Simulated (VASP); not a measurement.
VASP runs on ZnCu$_{2}$SiTe$_{4}$ (space group I-42m) share one base input (PBEsol GGA, plane waves, VASP's PBE PAW potentials (set 64)) and change the settings named in each case.

KPOINTS:
```
Automatic mesh
0
Gamma
3 3 3
0 0 0
```

File POSCAR:
```
ZnCu2SiTe4
1
   -2.9885450000     2.9885450000     5.9464150000
    2.9885450000    -2.9885450000     5.9464150000
    2.9885450000     2.9885450000    -5.9464150000
Zn Si Cu Te
1 1 2 4
Direct
  0.0000000000   0.0000000000   0.0000000000
  0.5000000000   0.5000000000   0.0000000000
  0.7500000000   0.2500000000   0.5000000000
  0.2500000000   0.7500000000   0.5000000000
  0.3876700000   0.8714700000   0.0000000000
  0.1285300000   0.1285300000   0.5162000000
  0.8714700000   0.3876700000   0.0000000000
  0.6123300000   0.6123300000   0.4838000000
```

### INCAR
```
# general
SYSTEM   =  ZnCu2SiTe4
PREC     =  Accurate
ENCUT    =  300
LREAL    =  .FALSE.   # projection in real space or not
LASPH    =  .TRUE.   # aspherical one-centre terms

# electronic loop
EDIFF    =  1E-6
NELM     =  100   # most electronic steps
ALGO     =  Normal
LMAXMIX  =  4   # l cut-off of mixed one-centre charges

# smearing
ISMEAR   =  -1   # Fermi-Dirac
SIGMA    =  0.1

# functional
GGA      =  PS   # PBEsol

# ions
ISIF     =  2

# output
LWAVE    =  .FALSE.
LCHARG   =  .FALSE.
```

POTCAR, in this order: Zn Si Cu Te (PBE.64 set). Program: vasp_std.

```
change                                                                                                                                                                                      E(σ→0) (eV/atom)  pressure (GPa)  largest force (eV/Å)  −TS (eV)
------------------------------------------------------------------------------------------------------------------------------------------------------------------------------------------  ----------------  --------------  --------------------  --------
base run                                                                                                                                                                                             -3.8860           -1.28                 0.138   -0.0170
GGA removed, POTCAR Zn Si Cu Te (LDA.64 set)                                                                                                                                                         -4.1762           -2.99                 0.195   -0.0185
GGA_COMPAT = .FALSE., LNONCOLLINEAR = .TRUE., LSORBIT = .TRUE., MAGMOM = 0.0 0.0 0.0 0.0 0.0 0.0 0.0 0.0 0.0 0.0 0.0 0.0 0.0 0.0 0.0 0.0 0.0 0.0 0.0 0.0 0.0 0.0 0.0 0.0, program vasp_ncl           -3.9354           -1.13                 0.168   -0.0191
KPOINTS 8×8×8 Γ-centred mesh                                                                                                                                                                         -3.8924           -1.30                 0.163   -0.0076
```
 Energies of different potentials or functionals have different zeros.  Unless said otherwise, spin-orbit coupling is left out, though it shifts the bands of the heavy elements here. At 300 eV the pressure can carry a Pulay error.

Left out are runs that ran out of time, are held back, or changed the cell or the kind of run, fixed moments of cells without a moment, rows past the twelfth, gaps on odd meshes, pressures of charged cells and columns that move by less than the noise.

The structure comes from a computed database's ZnCu2SiTe4 entry (I-42m); how it stands against other phases isn't given here. The cell was not relaxed at this level, forces remain on its atoms.
